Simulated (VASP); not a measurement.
The cell holds one NaI (rock salt) (100) slab, with vacuum along c, ions free to move until forces fall under 0.03 eV/Å, no reconstruction beyond this cell, dipole correction on. Ionisation potential and electron affinity count from the cell's own band edges, surface states included.

Data:

```yaml
crystal:
  lattice:
    - [4.61320, 0.00000, 0.00000]
    - [0.00000, 4.61320, 0.00000]
    - [0.00000, 0.00000, 34.69743]
  atoms:
    - { symbol: Na, position: [0.00000, 0.50000, 0.26836] }
    - { symbol: Na, position: [0.50000, 0.00000, 0.35735] }
    - { symbol: Na, position: [0.00000, 0.50000, 0.45326] }
    - { symbol: Na, position: [0.50000, 0.00000, 0.54674] }
    - { symbol: Na, position: [0.00000, 0.50000, 0.64265] }
    - { symbol: Na, position: [0.50000, 0.00000, 0.73164] }
    - { symbol: I, position: [0.00000, 0.50000, 0.35976] }
    - { symbol: I, position: [0.50000, 0.00000, 0.26236] }
    - { symbol: I, position: [0.00000, 0.50000, 0.54720] }
    - { symbol: I, position: [0.50000, 0.00000, 0.45280] }
    - { symbol: I, position: [0.00000, 0.50000, 0.73764] }
    - { symbol: I, position: [0.50000, 0.00000, 0.64024] }
```

These are PBE GGA, VASP's PBE PAW potentials (set 64) (plane waves; VASP) values and carry that method's errors. Numerical set-up: 400 eV cut-off, 5×5×1 Γ-centred mesh, Gaussian smearing of 0.050 eV, potentials Na_pv I.

Unless said otherwise, spin-orbit coupling is left out, though it shifts the bands of the heavy elements here.

```json
{
 "surface_energy": "0.09 J/m²",
 "ionisation_potential": "5.98 eV",
 "electron_affinity": "2.33 eV",
 "band gap (on the k-mesh)": "3.64 eV"
}
```

The cell is a thin slab with vacuum, built from NaI (rock salt): (100) face.
